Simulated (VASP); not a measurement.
Calculation: LDA (Ceperley-Alder, Perdew-Zunger), VASP's LDA PAW potentials (set 64) (plane waves; VASP).

The input files of a VASP run:

**INCAR**
```
ALGO = Normal
EDIFF = 1E-7
ENCUT = 400
IBRION = 6
ISIF = 2
ISMEAR = 0
LASPH = .TRUE.
LCHARG = .FALSE.
LMAXMIX = 4
LPHON_DISPERSION = .TRUE.
LREAL = .FALSE.
LWAVE = .FALSE.
NELM = 100
NFREE = 2
NSW = 1
POTIM = 0.015
PREC = Accurate
SIGMA = 0.05
SYSTEM = TlBr
```

File POSCAR:
```
TlBr
1.0
  7.6815673052   0.0000000000   0.0000000000
  0.0000000000   7.6815673052   0.0000000000
  0.0000000000   0.0000000000   7.6815673052
Tl Br
8 8
Direct
  0.0000000000   0.0000000000   0.0000000000
  0.0000000000   0.0000000000   0.5000000000
  0.0000000000   0.5000000000   0.0000000000
  0.0000000000   0.5000000000   0.5000000000
  0.5000000000   0.0000000000   0.0000000000
  0.5000000000   0.0000000000   0.5000000000
  0.5000000000   0.5000000000   0.0000000000
  0.5000000000   0.5000000000   0.5000000000
  0.2500000000   0.2500000000   0.2500000000
  0.2500000000   0.2500000000   0.7500000000
  0.2500000000   0.7500000000   0.2500000000
  0.2500000000   0.7500000000   0.7500000000
  0.7500000000   0.2500000000   0.2500000000
  0.7500000000   0.2500000000   0.7500000000
  0.7500000000   0.7500000000   0.2500000000
  0.7500000000   0.7500000000   0.7500000000
```

File QPOINTS:
```
k-points along high-symmetry lines
13
Line-mode
Cartesian
  0.000000   0.000000   0.000000 ! GAMMA
  0.000000   0.130182   0.000000 ! X

  0.000000   0.130182   0.000000 ! X
  0.130182   0.130182   0.000000 ! M

  0.130182   0.130182   0.000000 ! M
  0.000000   0.000000   0.000000 ! GAMMA

  0.000000   0.000000   0.000000 ! GAMMA
  0.130182   0.130182   0.130182 ! R

  0.130182   0.130182   0.130182 ! R
  0.000000   0.130182   0.000000 ! X

  0.130182   0.130182   0.130182 ! R
  0.130182   0.130182   0.000000 ! M
```

**KPOINTS**
```
K-points
0
Gamma
3 3 3
```

POTCAR, in this order: Tl_d Br (LDA.64 set). Program: vasp_std.

Output

File OSZICAR:
```
       N       E                     dE             d eps       ncg     rms          rms(c)
DAV:   1     0.904465207993E+03    0.90447E+03   -0.68495E+04   776   0.123E+03
DAV:   2     0.133812309720E+02   -0.89108E+03   -0.85469E+03   888   0.290E+02
DAV:   3    -0.527762736096E+02   -0.66158E+02   -0.65290E+02   880   0.639E+01
DAV:   4    -0.539341040313E+02   -0.11578E+01   -0.11531E+01   840   0.874E+00
DAV:   5    -0.539521971100E+02   -0.18093E-01   -0.18082E-01   832   0.106E+00    0.102E+01
DAV:   6    -0.525897970127E+02    0.13624E+01   -0.21564E+00   872   0.391E+00    0.652E+00
DAV:   7    -0.524609656979E+02    0.12883E+00   -0.10844E+00   832   0.222E+00    0.256E+00
DAV:   8    -0.524483099060E+02    0.12656E-01   -0.21676E-01   840   0.130E+00    0.427E-01
DAV:   9    -0.524440639852E+02    0.42459E-02   -0.99264E-03   816   0.307E-01    0.175E-01
DAV:  10    -0.524434114186E+02    0.65257E-03   -0.74467E-03   816   0.220E-01    0.906E-02
DAV:  11    -0.524434056361E+02    0.57825E-05   -0.90201E-04   824   0.700E-02    0.554E-02
DAV:  12    -0.524434059878E+02   -0.35173E-06   -0.29198E-05   832   0.165E-02    0.152E-02
DAV:  13    -0.524434062223E+02   -0.23441E-06   -0.64113E-07   720   0.263E-03    0.857E-03
DAV:  14    -0.524434056650E+02    0.55723E-06   -0.68020E-07   824   0.271E-03    0.301E-03
DAV:  15    -0.524434054884E+02    0.17660E-06   -0.54993E-07   640   0.198E-03    0.595E-04
DAV:  16    -0.524434054845E+02    0.38999E-08   -0.10344E-07   440   0.828E-04
   1 F= -.52443405E+02 E0= -.52443405E+02  d E =-.363926E-11
 Found     2 degrees of freedom:
       N       E                     dE             d eps       ncg     rms          rms(c)
DAV:   1    -0.524418972959E+02    0.15082E-02   -0.16847E+00  1160   0.301E+00    0.734E-02
DAV:   2    -0.524432513701E+02   -0.13541E-02   -0.13671E-02  1264   0.423E-01    0.204E-02
DAV:   3    -0.524432691504E+02   -0.17780E-04   -0.20856E-04  1264   0.445E-02    0.208E-02
DAV:   4    -0.524432687408E+02    0.40965E-06   -0.42363E-06  1272   0.792E-03    0.130E-02
DAV:   5    -0.524432685519E+02    0.18887E-06   -0.41250E-06  1192   0.494E-03    0.522E-03
DAV:   6    -0.524432683556E+02    0.19628E-06   -0.28101E-07   944   0.170E-03    0.273E-03
DAV:   7    -0.524432683497E+02    0.59772E-08   -0.22586E-07   824   0.105E-03
   2 F= -.52443268E+02 E0= -.52443268E+02  d E =-.361091E-11
       N       E                     dE             d eps       ncg     rms          rms(c)
DAV:   1    -0.524385166324E+02    0.47517E-02   -0.57484E+00  1160   0.548E+00    0.133E-01
DAV:   2    -0.524432093398E+02   -0.46927E-02   -0.47453E-02  1248   0.781E-01    0.388E-02
DAV:   3    -0.524432711443E+02   -0.61805E-04   -0.73934E-04  1280   0.838E-02    0.369E-02
DAV:   4    -0.524432697454E+02    0.13989E-05   -0.14858E-05  1256   0.151E-02    0.233E-02
DAV:   5    -0.524432690662E+02    0.67918E-06   -0.14472E-05  1200   0.919E-03    0.933E-03
DAV:   6    -0.524432683912E+02    0.67494E-06   -0.98110E-07  1120   0.310E-03    0.495E-03
DAV:   7    -0.524432683561E+02    0.35130E-07   -0.73560E-07   976   0.188E-03
   3 F= -.52443268E+02 E0= -.52443268E+02  d E =-.361076E-11
       N       E                     dE             d eps       ncg     rms          rms(c)
DAV:   1    -0.524406651022E+02    0.26033E-02   -0.19986E+00  1192   0.368E+00    0.203E-01
DAV:   2    -0.524432441820E+02   -0.25791E-02   -0.26893E-02  1264   0.578E-01    0.765E-02
DAV:   3    -0.524432370244E+02    0.71577E-05   -0.33617E-04  1280   0.646E-02    0.543E-02
DAV:   4    -0.524432174921E+02    0.19532E-04   -0.55826E-05  1288   0.259E-02    0.271E-02
DAV:   5    -0.524432170810E+02    0.41108E-06   -0.14701E-05  1232   0.108E-02    0.654E-03
DAV:   6    -0.524432169355E+02    0.14553E-06   -0.96350E-07  1136   0.300E-03    0.206E-03
DAV:   7    -0.524432168667E+02    0.68818E-07   -0.44803E-07   968   0.180E-03
   4 F= -.52443217E+02 E0= -.52443217E+02  d E =-.356057E-11
       N       E                     dE             d eps       ncg     rms          rms(c)
DAV:   1    -0.524403936074E+02    0.28233E-02   -0.10853E+00  1168   0.182E+00    0.323E-01
DAV:   2    -0.524433175478E+02   -0.29239E-02   -0.30950E-02  1224   0.345E-01    0.115E-01
DAV:   3    -0.524432621749E+02    0.55373E-04   -0.32823E-04  1288   0.659E-02    0.747E-02
DAV:   4    -0.524432145830E+02    0.47592E-04   -0.23562E-04  1312   0.628E-02    0.292E-02
DAV:   5    -0.524432177007E+02   -0.31177E-05   -0.40481E-05  1216   0.165E-02    0.132E-02
DAV:   6    -0.524432172170E+02    0.48370E-06   -0.12453E-06  1288   0.500E-03    0.889E-03
DAV:   7    -0.524432168859E+02    0.33113E-06   -0.12871E-06   968   0.391E-03    0.557E-03
DAV:   8    -0.524432168828E+02    0.30686E-08   -0.29981E-07   944   0.165E-03
   5 F= -.52443217E+02 E0= -.52443217E+02  d E =-.356096E-11
```

File OUTCAR:
```
------------------------ aborting loop because EDIFF is reached ----------------------------------------
  FORCE on cell =-STRESS in cart. coord.  units (eV):
  Direction    XX          YY          ZZ          XY          YZ          ZX
  --------------------------------------------------------------------------------------
  Total       -0.0471186     -0.0476295     -0.0476295      0.0000000     -0.0000000      0.0000000
  in kB       -0.1665534     -0.1683593     -0.1683593      0.0000000     -0.0000000      0.0000000
  external PRESSURE =      -0.1677573 kB  Pullay stress =       0.0000000 kB
  volume of cell :      453.26
      direct lattice vectors                 reciprocal lattice vectors
     7.681567305  0.000000000  0.000000000     0.130181766  0.000000000  0.000000000
     0.000000000  7.681567305  0.000000000     0.000000000  0.130181766  0.000000000
     0.000000000  0.000000000  7.681567305     0.000000000  0.000000000  0.130181766
 POSITION                                       TOTAL-FORCE (eV/Angst)
 -----------------------------------------------------------------------------------
      0.00000      0.00000      0.00000        -0.000925     -0.001558     -0.001558
      0.00000      0.00000      3.84078        -0.000925     -0.001558      0.001558
      0.00000      3.84078      0.00000        -0.000925      0.001558     -0.001558
      0.00000      3.84078      3.84078        -0.000925      0.001558      0.001558
      3.84078      0.00000      0.00000        -0.000818      0.001426      0.001426
      3.84078      0.00000      3.84078        -0.000818      0.001426     -0.001426
      3.84078      3.84078      0.00000        -0.000818     -0.001426      0.001426
      3.84078      3.84078      3.84078        -0.000818     -0.001426     -0.001426
      1.90539      1.92039      1.92039         0.024966      0.000000     -0.000000
      1.92039      1.92039      5.76118         0.001200      0.000000     -0.000000
      1.92039      5.76118      1.92039         0.001200      0.000000     -0.000000
      1.92039      5.76118      5.76118         0.004994      0.000000     -0.000000
      5.76118      1.92039      1.92039        -0.010664      0.000000     -0.000000
      5.76118      1.92039      5.76118        -0.002379      0.000000     -0.000000
      5.76118      5.76118      1.92039        -0.002379      0.000000     -0.000000
      5.76118      5.76118      5.76118        -0.009962      0.000000     -0.000000
 -----------------------------------------------------------------------------------
    total drift:                               -0.000068     -0.000000     -0.000000
  FREE ENERGIE OF THE ION-ELECTRON SYSTEM (eV)
  ---------------------------------------------------
  free  energy   TOTEN  =       -52.4432168828 eV

  energy  without entropy=      -52.4432168828  energy(sigma->0) =      -52.44321688
```
(Selected blocks of OUTCAR.)

The cell is a supercell, built from a database entry that may be metastable or hypothetical.
